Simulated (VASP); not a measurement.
# TlBiO3 (Pm-3m) in VASP: a series of runs

Runs on TlBiO3. Level: PBEsol. Tasks: band structure.

Everything below comes from runs of VASP 6.6.1. Logs are shortened: lines on timing, memory, paths and dates and some standing lists are left out, and cuts for length are marked.

### 1 The crystal as given

Symmetry: Pm-3m, No. 221, cubic system. The conventional cell has a = 4.310 Å, b = 4.310 Å, c = 4.310 Å, α = 90.00°, β = 90.00°, γ = 90.00°. Around Tl (site symmetry m-3m) lie 12 O at 3.05 Å. Around Bi (site symmetry m-3m) lie 6 O at 2.16 Å. O (site symmetry 4/mmm) is surrounded by 2 Bi at 2.16 Å.

The cell was built by a generator and needn't be a form met in nature.

### 2 Band structure, PBEsol

The input, INCAR:

```
PREC = Accurate
ENCUT = 520
EDIFF = 1E-7
ISMEAR = -1
SIGMA = 0.05
LREAL = F
LASPH = T
NELM = 80
ALGO = Fast
ISIF = 2
LWAVE = F
LCHARG = F
GGA = PS
```

The input, KPOINTS:

```
Automatic mesh
0
Gamma
  5 5 5
```

The input, POSCAR:

```
TlBiO3
1.0
    4.3103600000      0.0000000000      0.0000000000
    0.0000000000      4.3103600000      0.0000000000
    0.0000000000      0.0000000000      4.3103600000
Tl Bi O
1 1 3
Direct
    0.5000000000      0.5000000000      0.5000000000
    0.0000000000      0.0000000000      0.0000000000
    0.5000000000      0.0000000000      0.0000000000
    0.0000000000      0.5000000000      0.0000000000
    0.0000000000      0.0000000000      0.5000000000
```

The input, KPOINTS_OPT:

```
path GXMGRX,MR
15
line-mode
reciprocal
 0.0000000000  0.0000000000  0.0000000000  G
 0.0000000000  0.5000000000  0.0000000000  X

 0.0000000000  0.5000000000  0.0000000000  X
 0.5000000000  0.5000000000  0.0000000000  M

 0.5000000000  0.5000000000  0.0000000000  M
 0.0000000000  0.0000000000  0.0000000000  G

 0.0000000000  0.0000000000  0.0000000000  G
 0.5000000000  0.5000000000  0.5000000000  R

 0.5000000000  0.5000000000  0.5000000000  R
 0.0000000000  0.5000000000  0.0000000000  X

 0.5000000000  0.5000000000  0.0000000000  M
 0.5000000000  0.5000000000  0.5000000000  R
```

Potentials or basis: VASP PAW PBE potentials, release 64 (Tl_d, Bi_d, O).

Started as:

```bash
$ cat potpaw_PBE.64/Tl_d/POTCAR potpaw_PBE.64/Bi_d/POTCAR potpaw_PBE.64/O/POTCAR > POTCAR
$ mpirun -np 1 vasp_std > vasp.out
```

OUTCAR:

```text
PREC = Accurate
   ENCUT = 520
   EDIFF = 1E-7
   ISMEAR = -1
   LREAL = F
   LASPH = T
   NELM = 80
   ISIF = 2
   GGA = PS

 ion  position               nearest neighbor table
   1  0.500  0.500  0.500-   3 3.05   4 3.05   5 3.05   3 3.05   4 3.05   3 3.05   5 3.05   3 3.05
                             4 3.05   5 3.05   4 3.05   5 3.05   2 3.73   2 3.73   2 3.73   2 3.73
   2  0.000  0.000  0.000-   3 2.16   4 2.16   5 2.16   5 2.16   4 2.16   3 2.16   1 3.73   1 3.73
                             1 3.73   1 3.73   1 3.73   1 3.73   1 3.73   1 3.73
   3  0.500  0.000  0.000-   2 2.16   2 2.16   1 3.05   1 3.05   1 3.05   1 3.05
   4  0.000  0.500  0.000-   2 2.16   2 2.16   1 3.05   1 3.05   1 3.05   1 3.05
   5  0.000  0.000  0.500-   2 2.16   2 2.16   1 3.05   1 3.05   1 3.05   1 3.05

  LATTYP: Found a simple cubic cell.
 ALAT       =     4.3103600000

  Lattice vectors:

 A1 = (   4.3103600000,   0.0000000000,   0.0000000000)
 A2 = (   0.0000000000,   4.3103600000,   0.0000000000)
 A3 = (   0.0000000000,   0.0000000000,   4.3103600000)

Analysis of symmetry for initial positions (statically):
=====================================================================
 Subroutine PRICEL returns:
 Original cell was already a primitive cell.

 Routine SETGRP: Setting up the symmetry group for a
 simple cubic supercell.

 Subroutine GETGRP returns: Found 48 space group operations
 (whereof 48 operations were pure point group operations)
 out of a pool of 48 trial point group operations.

The static configuration has the point symmetry O_h .

Analysis of symmetry for dynamics (positions and initial velocities):
=====================================================================
 Subroutine PRICEL returns:
 Original cell was already a primitive cell.

 Routine SETGRP: Setting up the symmetry group for a
 simple cubic supercell.

 Subroutine GETGRP returns: Found 48 space group operations
 (whereof 48 operations were pure point group operations)
 out of a pool of 48 trial point group operations.

The dynamic configuration has the point symmetry O_h .

 Subroutine INISYM returns: Found 48 space group operations
 (whereof 48 operations are pure point group operations),
 and found     1 'primitive' translations

----------------------------------------------------------------------------------------

                                     Primitive cell

  volume of cell :      80.0831

  direct lattice vectors                    reciprocal lattice vectors
     4.310360000  0.000000000  0.000000000     0.231999183  0.000000000  0.000000000
     0.000000000  4.310360000  0.000000000     0.000000000  0.231999183  0.000000000
     0.000000000  0.000000000  4.310360000     0.000000000  0.000000000  0.231999183

  length of vectors
     4.310360000  4.310360000  4.310360000     0.231999183  0.231999183  0.231999183

  position of ions in fractional coordinates (direct lattice)
     0.500000000  0.500000000  0.500000000
     0.000000000  0.000000000  0.000000000
     0.500000000  0.000000000  0.000000000
     0.000000000  0.500000000  0.000000000
     0.000000000  0.000000000  0.500000000

  ion indices of the primitive-cell ions
   primitive index   ion index
                 1           1
                 2           2
                 3           3
                 4           4
                 5           5

----------------------------------------------------------------------------------------

 KPOINTS: Automatic mesh

Automatic generation of k-mesh.
 Grid dimensions read from file:
 generate k-points for:    5    5    5

 Generating k-lattice:

  Cartesian coordinates                     Fractional coordinates (reciprocal lattice)
     0.046399837  0.000000000  0.000000000     0.200000000  0.000000000  0.000000000
     0.000000000  0.046399837  0.000000000     0.000000000  0.200000000  0.000000000
     0.000000000  0.000000000  0.046399837     0.000000000  0.000000000  0.200000000

  Length of vectors
     0.046399837  0.046399837  0.046399837

  Shift w.r.t. Gamma in fractional coordinates (k-lattice)
     0.000000000  0.000000000  0.000000000

 Subroutine IBZKPT returns following result:
 ===========================================

 Found     10 irreducible k-points:

 Following reciprocal coordinates:
            Coordinates               Weight
  0.000000  0.000000  0.000000      1.000000
  0.200000  0.000000  0.000000      6.000000
  0.400000  0.000000  0.000000      6.000000
  0.200000  0.200000  0.000000     12.000000
  0.400000  0.200000  0.000000     24.000000
  0.400000  0.400000  0.000000     12.000000
  0.200000  0.200000  0.200000      8.000000
  0.400000  0.200000  0.200000     24.000000
  0.400000  0.400000  0.200000     24.000000
  0.400000  0.400000  0.400000      8.000000
   k-points           NKPTS =     10   k-points in BZ     NKDIM =     10   number of bands    NBANDS=     27
   number of dos      NEDOS =    301   number of ions     NIONS =      5
   total plane-waves  NPLWV =  32768
   dimension x,y,z NGX =    32 NGY =   32 NGZ =   32
   dimension x,y,z NGXF=    64 NGYF=   64 NGZF=   64
   ions per type =               1   1   3
   NGX,Y,Z   is equivalent  to a cutoff of  12.34, 12.34, 12.34 a.u.
   NGXF,Y,Z  is equivalent  to a cutoff of  24.68, 24.68, 24.68 a.u.
 SYSTEM =  unknown system
   PREC   = accura    normal or accurate (medium, high low for compatibility)
   ISTART =      0    job   : 0-new  1-cont  2-samecut
   ICHARG =      2    charge: 1-file 2-atom 10-const
   ISPIN  =      1    spin polarized calculation?
   LNONCOLLINEAR =      F non collinear calculations
   LSORBIT =      F    spin-orbit coupling
   LASPH  =      T    aspherical Exc in radial PAW
   ENCUT  =  520.0 eV  38.22 Ry    6.18 a.u.   8.01  8.01  8.01*2*pi/ulx,y,z
   NELM   =     80;   NELMIN=  2; NELMDL= -5     # of ELM steps
   EDIFF  = 0.1E-06   stopping-criterion for ELM
   LREAL  =      F    real-space projection
   EDIFFG = 0.1E-05   stopping-criterion for IOM
   NSW    =      0    number of steps for IOM
   IBRION =     -1    ionic relax: 0-MD 1-quasi-New 2-CG
   NFREE  =      0    steps in history (QN), initial steepest desc. (CG)
   ISIF   =      2    stress and relaxation
   ISYM   =      2    0-nonsym 1-usesym 2-fastsym
   POTIM  = 0.5000    time-step for ionic-motion
   TEBEG  =    0.0;   TEEND  =   0.0 temperature during run
   PSTRESS=    0.0 pullay stress
   NELECT =      46.0000    total number of electrons
   NUPDOWN=      -1.0000    fix difference up-down
   EMIN   =  10.00;   EMAX   =-10.00  energy-range for DOS
   EFERMI =   0.00;   METHOD = LEGACY
   ISMEAR =    -1;   SIGMA  =   0.05  broadening in eV -4-tet -1-fermi 0-gaus
   EFERMI_NEDOS =   21; number of points for ismear=-14 and -15
   IALGO  =     68    algorithm
   IMIX   =      4    mixing-type and parameters
     AMIX     =   0.40;   BMIX     =  1.00
     AMIX_MAG =   1.60;   BMIX_MAG =  1.00
  volume/ion in A,a.u.               =      16.02       108.09
  Fermi-wavevector in a.u.,A,eV,Ry     =   1.360861  2.571655 25.197225  1.851944
  Thomas-Fermi vector in A             =   2.487487
   LORBIT       =      0    0 simple, 1 ext, 2 COOP (PROOUT), +10 PAW based schemes
   GGA     = PS    functional components
   LHFCALC =     F    Hartree Fock is set to
   AEXX    =    0.0000 exact exchange contribution
   IVDW    =     0    specifies the selected vdW correction
   LEPSILON=     F    determine dielectric tensor
   LRPA    =     F    only Hartree local field effects (RPA)
 non-spin polarized calculation
 RMM-DIIS sequential band-by-band and
  energy-cutoff  :      520.00
  volume of cell :       80.08
 maximum number of plane-waves:      2188
   NGX = 17   NGY = 17   NGZ = 17

 number of electron      45.9999991 magnetization

 Free energy of the ion-electron system (eV)
  ---------------------------------------------------
  ext. energy  EPLUGINS =         0.00000000
  ---------------------------------------------------
  free energy    TOTEN  =       -26.16849735 eV

  energy without entropy =      -26.14368441  energy(sigma->0) =      -26.15609088

 E-fermi :   4.2609     XC(G=0): -10.8018

 val. band max:        4.2196770994   @ k =   0.4000   0.2000   0.0000
 cond. band min:       4.3521520694   @ k =   0.4000   0.4000   0.0000
 fundamental gap:      0.1324749701
 Fermi energy:         4.2609366920

 k-point     1 :       0.0000    0.0000    0.0000
  band No.  band energies     occupation
      1     -18.1245      2.00000
      2     -18.1245      2.00000
      3     -17.5854      2.00000
      4     -17.5854      2.00000
      5     -17.5854      2.00000
      6     -13.9444      2.00000
[... 19 lines left out ...]
     26      11.9451      0.00000
     27      11.9451      0.00000

 k-point     2 :       0.2000    0.0000    0.0000
  band No.  band energies     occupation
      1     -18.1241      2.00000
      2     -18.0568      2.00000
      3     -17.5891      2.00000
      4     -17.5891      2.00000
      5     -17.5852      2.00000
      6     -13.7885      2.00000
[... 19 lines left out ...]
     26      11.6935      0.00000
     27      11.6936      0.00000

 k-point     3 :       0.4000    0.0000    0.0000
  band No.  band energies     occupation
      1     -18.1234      2.00000
      2     -17.9438      2.00000
      3     -17.5951      2.00000
      4     -17.5951      2.00000
      5     -17.5850      2.00000
      6     -13.3442      2.00000
[... 19 lines left out ...]
     26      11.2894      0.00000
     27      11.3129      0.00000

 k-point     4 :       0.2000    0.2000    0.0000
  band No.  band energies     occupation
      1     -18.0910      2.00000
      2     -18.0198      2.00000
      3     -17.5930      2.00000
      4     -17.5890      2.00000
      5     -17.5890      2.00000
      6     -13.6426      2.00000
[... 19 lines left out ...]
     26      10.6535      0.00000
     27      11.4328      0.00000

 k-point     5 :       0.4000    0.2000    0.0000
  band No.  band energies     occupation
      1     -18.0797      2.00000
      2     -17.9137      2.00000
      3     -17.5992      2.00000
      4     -17.5950      2.00000
      5     -17.5888      2.00000
      6     -13.2193      2.00000
[... 19 lines left out ...]
     26      10.2819      0.00000
     27      11.0288      0.00000

 k-point     6 :       0.4000    0.4000    0.0000
  band No.  band energies     occupation
      1     -18.0392      2.00000
      2     -17.8294      2.00000
      3     -17.6057      2.00000
      4     -17.5949      2.00000
      5     -17.5948      2.00000
      6     -12.8355      2.00000
[... 19 lines left out ...]
     26       9.4405      0.00000
     27      10.6097      0.00000

 k-point     7 :       0.2000    0.2000    0.2000
  band No.  band energies     occupation
      1     -18.0195      2.00000
      2     -18.0195      2.00000
      3     -17.5929      2.00000
      4     -17.5928      2.00000
      5     -17.5928      2.00000
      6     -13.5074      2.00000
[... 19 lines left out ...]
     26      10.7890      0.00000
     27      10.7890      0.00000

 k-point     8 :       0.4000    0.2000    0.2000
  band No.  band energies     occupation
      1     -18.0190      2.00000
      2     -17.8992      2.00000
      3     -17.5991      2.00000
      4     -17.5989      2.00000
      5     -17.5926      2.00000
      6     -13.1102      2.00000
[... 19 lines left out ...]
     26       9.8879      0.00000
     27      11.0574      0.00000

 k-point     9 :       0.4000    0.4000    0.2000
  band No.  band energies     occupation
      1     -17.9615      2.00000
      2     -17.8293      2.00000
      3     -17.6055      2.00000
      4     -17.5988      2.00000
      5     -17.5988      2.00000
      6     -12.7733      2.00000
[... 19 lines left out ...]
     26       9.5949      0.00000
     27      10.8341      0.00000

 k-point    10 :       0.4000    0.4000    0.4000
  band No.  band energies     occupation
      1     -17.8290      2.00000
      2     -17.8290      2.00000
      3     -17.6052      2.00000
      4     -17.6051      2.00000
      5     -17.6051      2.00000
      6     -12.5770      2.00000
[... 19 lines left out ...]
     26       9.7261      0.00000
     27       9.8745      0.00000

------------------------ aborting loop because EDIFF is reached ----------------------------------------

  FORCE on cell =-STRESS in cart. coord.  units (eV):
  Direction    XX          YY          ZZ          XY          YZ          ZX
  --------------------------------------------------------------------------------------
  -------------------------------------------------------------------------------------
  Total       -2.3514361     -2.3514361     -2.3514361     -0.0000000      0.0000000     -0.0000000
  in kB      -47.0438807    -47.0438807    -47.0438807     -0.0000000      0.0000000     -0.0000000
  external PRESSURE =     -47.0438807 kB  Pullay stress =       0.0000000 kB

 VOLUME and BASIS-vectors are now :
 -----------------------------------------------------------------------------
  energy-cutoff  :      520.00
  volume of cell :       80.08
      direct lattice vectors                 reciprocal lattice vectors
     4.310360000  0.000000000  0.000000000     0.231999183  0.000000000  0.000000000
     0.000000000  4.310360000  0.000000000     0.000000000  0.231999183  0.000000000
     0.000000000  0.000000000  4.310360000     0.000000000  0.000000000  0.231999183

 POSITION                                       TOTAL-FORCE (eV/Angst)
 -----------------------------------------------------------------------------------
      2.15518      2.15518      2.15518         0.000000      0.000000      0.000000
      0.00000      0.00000      0.00000         0.000000      0.000000      0.000000
      2.15518      0.00000      0.00000         0.000000      0.000000      0.000000
      0.00000      2.15518      0.00000         0.000000      0.000000      0.000000
      0.00000      0.00000      2.15518         0.000000      0.000000      0.000000
 -----------------------------------------------------------------------------------
    total drift:                                0.000000      0.000000     -0.000000

  FREE ENERGIE OF THE ION-ELECTRON SYSTEM (eV)
  ---------------------------------------------------
  free  energy   TOTEN  =       -26.1684973500 eV

  energy  without entropy=      -26.1436844114  energy(sigma->0) =      -26.15609088
```

It took 2.2 min on 1 thread of Intel Xeon Platinum 8488C (Sapphire Rapids), shared host; peak memory 0.2 GiB.

What came out:

| Property | Result |
| --- | --- |
| Free energy | -26.1685 eV |
| Pressure | -4.7 GPa |
| Band gap along the path | none (metal or under the smearing width) |

Levels at the corners of the path, in eV from the Fermi level:
```csv
point,band 19,band 20,band 21,band 22,band 23,band 24,band 25,band 26,band 27
Γ,-1.40,-1.40,-1.40,-1.09,-1.09,-1.09,7.68,7.68,7.68
X,-1.48,-1.18,-1.05,-1.05,0.18,1.24,4.05,6.96,6.96
X,-1.48,-1.18,-1.05,-1.05,0.18,1.24,4.05,6.96,6.96
M,-1.33,-1.17,-1.17,-0.23,0.10,2.97,4.93,4.93,6.20
M,-1.33,-1.17,-1.17,-0.23,0.10,2.97,4.93,4.93,6.20
Γ,-1.40,-1.40,-1.40,-1.09,-1.09,-1.09,7.68,7.68,7.68
Γ,-1.40,-1.40,-1.40,-1.09,-1.09,-1.09,7.68,7.68,7.68
R,-1.32,-1.32,-0.26,-0.26,-0.26,4.48,4.90,4.90,4.90
R,-1.32,-1.32,-0.26,-0.26,-0.26,4.48,4.90,4.90,4.90
X,-1.48,-1.18,-1.05,-1.05,0.18,1.24,4.05,6.96,6.97
M,-1.33,-1.17,-1.17,-0.23,0.10,2.97,4.93,4.93,6.20
R,-1.32,-1.32,-0.26,-0.26,-0.26,4.48,4.90,4.90,4.90
```

Caveat: the PAW data sets were made with another functional, which shifts forces and pressure a little; spin-orbit coupling is left out, which moves the levels of the heavy elements.

(Continued in part 2 of 2.)
